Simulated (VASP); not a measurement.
Computed with PBE GGA, VASP's PBE PAW potentials (set 64) (plane waves; VASP).

VASP input:

**INCAR**
```
! general
SYSTEM  = Ge(100) film, H-ended
PREC    = Normal
ENCUT   = 450
LREAL   = Auto
LASPH   = .TRUE.
SYMPREC = 1E-4

! electronic loop
EDIFF   = 1E-6
NELM    = 100
NELMIN  = 4
ALGO    = Normal
LMAXMIX = 4

! smearing
ISMEAR  = 0
SIGMA   = 0.05

! functional
GGA     = PE

! output
LWAVE   = .FALSE.
LCHARG  = .FALSE.
LORBIT  = 11
LVHAR   = .TRUE.

! other
LDIPOL  = .TRUE.
IDIPOL  = 3
DIPOL   = 0.5 0.5 0.5
```

KPOINTS:
```
Regular mesh
0
Gamma
 3 3 1
```

File POSCAR:
```
Ge(100) film, H-ended
1
    8.1458700000     0.0000000000     0.0000000000
    0.0000000000     8.1458700000     0.0000000000
    0.0000000000     0.0000000000    31.3220000000
Ge H
44 16
Direct
  0.0000000000   0.0000000000   0.2706793113
  0.2500000000   0.0000000000   0.3156960770
  0.2500000000   0.2500000000   0.3616638103
  0.0000000000   0.2500000000   0.4075876454
  0.0000000000   0.0000000000   0.4537366021
  0.2500000000   0.0000000000   0.5000000000
  0.2500000000   0.2500000000   0.5462633979
  0.0000000000   0.2500000000   0.5924123546
  0.0000000000   0.0000000000   0.6383361897
  0.2500000000   0.0000000000   0.6843039230
  0.2500000000   0.2500000000   0.7293206887
  0.0000000000   0.5000000000   0.2706793113
  0.2500000000   0.5000000000   0.3156960770
  0.2500000000   0.7500000000   0.3616638103
  0.0000000000   0.7500000000   0.4075876454
  0.0000000000   0.5000000000   0.4537366021
  0.2500000000   0.5000000000   0.5000000000
  0.2500000000   0.7500000000   0.5462633979
  0.0000000000   0.7500000000   0.5924123546
  0.0000000000   0.5000000000   0.6383361897
  0.2500000000   0.5000000000   0.6843039230
  0.2500000000   0.7500000000   0.7293206887
  0.5000000000   0.0000000000   0.2706793113
  0.7500000000   0.0000000000   0.3156960770
  0.7500000000   0.2500000000   0.3616638103
  0.5000000000   0.2500000000   0.4075876454
  0.5000000000   0.0000000000   0.4537366021
  0.7500000000   0.0000000000   0.5000000000
  0.7500000000   0.2500000000   0.5462633979
  0.5000000000   0.2500000000   0.5924123546
  0.5000000000   0.0000000000   0.6383361897
  0.7500000000   0.0000000000   0.6843039230
  0.7500000000   0.2500000000   0.7293206887
  0.5000000000   0.5000000000   0.2706793113
  0.7500000000   0.5000000000   0.3156960770
  0.7500000000   0.7500000000   0.3616638103
  0.5000000000   0.7500000000   0.4075876454
  0.5000000000   0.5000000000   0.4537366021
  0.7500000000   0.5000000000   0.5000000000
  0.7500000000   0.7500000000   0.5462633979
  0.5000000000   0.7500000000   0.5924123546
  0.5000000000   0.5000000000   0.6383361897
  0.7500000000   0.5000000000   0.6843039230
  0.7500000000   0.7500000000   0.7293206887
  0.0000000000   0.1508267261   0.2404466332
  0.0000000000   0.8491732739   0.2404466332
  0.4008267261   0.2500000000   0.7595533668
  0.0991732739   0.2500000000   0.7595533668
  0.0000000000   0.6508267261   0.2404466332
  0.0000000000   0.3491732739   0.2404466332
  0.4008267261   0.7500000000   0.7595533668
  0.0991732739   0.7500000000   0.7595533668
  0.5000000000   0.1508267261   0.2404466332
  0.5000000000   0.8491732739   0.2404466332
  0.9008267261   0.2500000000   0.7595533668
  0.5991732739   0.2500000000   0.7595533668
  0.5000000000   0.6508267261   0.2404466332
  0.5000000000   0.3491732739   0.2404466332
  0.9008267261   0.7500000000   0.7595533668
  0.5991732739   0.7500000000   0.7595533668
```

POTCAR, in this order: Ge H (PBE.64 set). Program: vasp_std. Read from the step before: WAVECAR.

Output

File OSZICAR:
```
       N       E                     dE             d eps       ncg     rms          rms(c)
DAV:   1    -0.246450669741E+03   -0.24645E+03   -0.20242E-04   894   0.363E-02    0.123E-02
DAV:   2    -0.246450645721E+03    0.24020E-04   -0.44267E-05   813   0.194E-02    0.466E-03
DAV:   3    -0.246450640280E+03    0.54413E-05   -0.34434E-05   765   0.122E-02    0.229E-03
DAV:   4    -0.246450640673E+03   -0.39381E-06   -0.51259E-06   828   0.520E-03
   1 F= -.24645064E+03 E0= -.24645064E+03  d E =-.397805E-09
```

**OUTCAR**
```
------------------------ aborting loop because EDIFF is reached ----------------------------------------
  FORCE on cell =-STRESS in cart. coord.  units (eV):
  Direction    XX          YY          ZZ          XY          YZ          ZX
  --------------------------------------------------------------------------------------
  Total       10.3493635     10.3493635     -1.8024245      0.0000000      0.0000000      0.0000000
  in kB        7.9781057      7.9781057     -1.3894510      0.0000000      0.0000000      0.0000000
  external PRESSURE =       4.8555868 kB  Pullay stress =       0.0000000 kB
  volume of cell :     2078.38
      direct lattice vectors                 reciprocal lattice vectors
     8.145870000  0.000000000  0.000000000     0.122761596  0.000000000  0.000000000
     0.000000000  8.145870000  0.000000000     0.000000000  0.122761596  0.000000000
     0.000000000  0.000000000 31.322000000     0.000000000  0.000000000  0.031926441
 POSITION                                       TOTAL-FORCE (eV/Angst)
 -----------------------------------------------------------------------------------
      0.00000      0.00000      8.47822         0.000000     -0.000000      0.019739
      2.03647      0.00000      9.88823         0.000000      0.000000     -0.005961
      2.03647      2.03647     11.32803         0.000000     -0.000000      0.014878
      0.00000      2.03647     12.76646         0.000000      0.000000      0.005343
      0.00000      0.00000     14.21194         0.000000      0.000000      0.005075
      2.03647      0.00000     15.66100         0.000000      0.000000      0.000000
      2.03647      2.03647     17.11006         0.000000      0.000000     -0.005075
      0.00000      2.03647     18.55554         0.000000      0.000000     -0.005343
      0.00000      0.00000     19.99397         0.000000      0.000000     -0.014878
      2.03647      0.00000     21.43377         0.000000      0.000000      0.005961
      2.03647      2.03647     22.84378         0.000000      0.000000     -0.019739
      0.00000      4.07294      8.47822         0.000000      0.000000      0.019739
      2.03647      4.07294      9.88823         0.000000      0.000000     -0.005961
      2.03647      6.10940     11.32803         0.000000      0.000000      0.014878
      0.00000      6.10940     12.76646         0.000000      0.000000      0.005343
      0.00000      4.07294     14.21194         0.000000      0.000000      0.005075
      2.03647      4.07294     15.66100         0.000000      0.000000      0.000000
      2.03647      6.10940     17.11006         0.000000     -0.000000     -0.005075
      0.00000      6.10940     18.55554         0.000000      0.000000     -0.005343
      0.00000      4.07294     19.99397         0.000000     -0.000000     -0.014878
      2.03647      4.07294     21.43377         0.000000      0.000000      0.005961
      2.03647      6.10940     22.84378         0.000000     -0.000000     -0.019739
      4.07294      0.00000      8.47822         0.000000     -0.000000      0.019739
      6.10940      0.00000      9.88823         0.000000      0.000000     -0.005961
      6.10940      2.03647     11.32803         0.000000      0.000000      0.014878
      4.07294      2.03647     12.76646         0.000000     -0.000000      0.005343
      4.07294      0.00000     14.21194         0.000000      0.000000      0.005075
      6.10940      0.00000     15.66100         0.000000      0.000000      0.000000
      6.10940      2.03647     17.11006         0.000000      0.000000     -0.005075
      4.07294      2.03647     18.55554         0.000000      0.000000     -0.005343
      4.07294      0.00000     19.99397         0.000000      0.000000     -0.014878
      6.10940      0.00000     21.43377         0.000000     -0.000000      0.005961
      6.10940      2.03647     22.84378         0.000000      0.000000     -0.019739
      4.07294      4.07294      8.47822         0.000000      0.000000      0.019739
      6.10940      4.07294      9.88823         0.000000      0.000000     -0.005961
      6.10940      6.10940     11.32803         0.000000     -0.000000      0.014878
      4.07294      6.10940     12.76646         0.000000      0.000000      0.005343
      4.07294      4.07294     14.21194         0.000000      0.000000      0.005075
      6.10940      4.07294     15.66100         0.000000      0.000000      0.000000
      6.10940      6.10940     17.11006         0.000000     -0.000000     -0.005075
      4.07294      6.10940     18.55554         0.000000     -0.000000     -0.005343
      4.07294      4.07294     19.99397         0.000000     -0.000000     -0.014878
      6.10940      4.07294     21.43377         0.000000     -0.000000      0.005961
      6.10940      6.10940     22.84378         0.000000      0.000000     -0.019739
      0.00000      1.22861      7.53127         0.000000     -0.011990      0.002201
      0.00000      6.91726      7.53127         0.000000      0.011990      0.002201
      3.26508      2.03647     23.79073        -0.011990     -0.000000     -0.002201
      0.80785      2.03647     23.79073         0.011990     -0.000000     -0.002201
      0.00000      5.30155      7.53127         0.000000     -0.011990      0.002201
      0.00000      2.84432      7.53127         0.000000      0.011990      0.002201
      3.26508      6.10940     23.79073        -0.011990     -0.000000     -0.002201
      0.80785      6.10940     23.79073         0.011990      0.000000     -0.002201
      4.07294      1.22861      7.53127         0.000000     -0.011990      0.002201
      4.07294      6.91726      7.53127         0.000000      0.011990      0.002201
      7.33802      2.03647     23.79073        -0.011990      0.000000     -0.002201
      4.88079      2.03647     23.79073         0.011990     -0.000000     -0.002201
      4.07294      5.30155      7.53127         0.000000     -0.011990      0.002201
      4.07294      2.84432      7.53127         0.000000      0.011990      0.002201
      7.33802      6.10940     23.79073        -0.011990      0.000000     -0.002201
      4.88079      6.10940     23.79073         0.011990     -0.000000     -0.002201
 -----------------------------------------------------------------------------------
    total drift:                                0.000000      0.000000      0.000000
  FREE ENERGIE OF THE ION-ELECTRON SYSTEM (eV)
  ---------------------------------------------------
  free  energy   TOTEN  =      -246.4506406734 eV

  energy  without entropy=     -246.4506406730  energy(sigma->0) =     -246.45064067

 total charge

# of ion       s       p       d       tot
------------------------------------------
    1        1.102   1.367   0.081   2.549
    2        1.120   1.238   0.053   2.412
    3        1.127   1.215   0.055   2.398
    4        1.130   1.212   0.055   2.397
    5        1.132   1.208   0.054   2.393
    6        1.132   1.206   0.054   2.393
    7        1.132   1.208   0.054   2.393
    8        1.130   1.212   0.055   2.397
    9        1.127   1.215   0.055   2.398
   10        1.120   1.238   0.053   2.412
   11        1.102   1.367   0.081   2.549
   12        1.102   1.367   0.081   2.549
   13        1.120   1.238   0.053   2.412
   14        1.127   1.215   0.055   2.398
   15        1.130   1.212   0.055   2.397
   16        1.132   1.208   0.054   2.393
   17        1.132   1.206   0.054   2.393
   18        1.132   1.208   0.054   2.393
   19        1.130   1.212   0.055   2.397
   20        1.127   1.215   0.055   2.398
   21        1.120   1.238   0.053   2.412
   22        1.102   1.367   0.081   2.549
   23        1.102   1.367   0.081   2.549
   24        1.120   1.238   0.053   2.412
...
```
(Selected blocks of OUTCAR.)

The cell is a thin slab with vacuum, built from Ge (diamond).
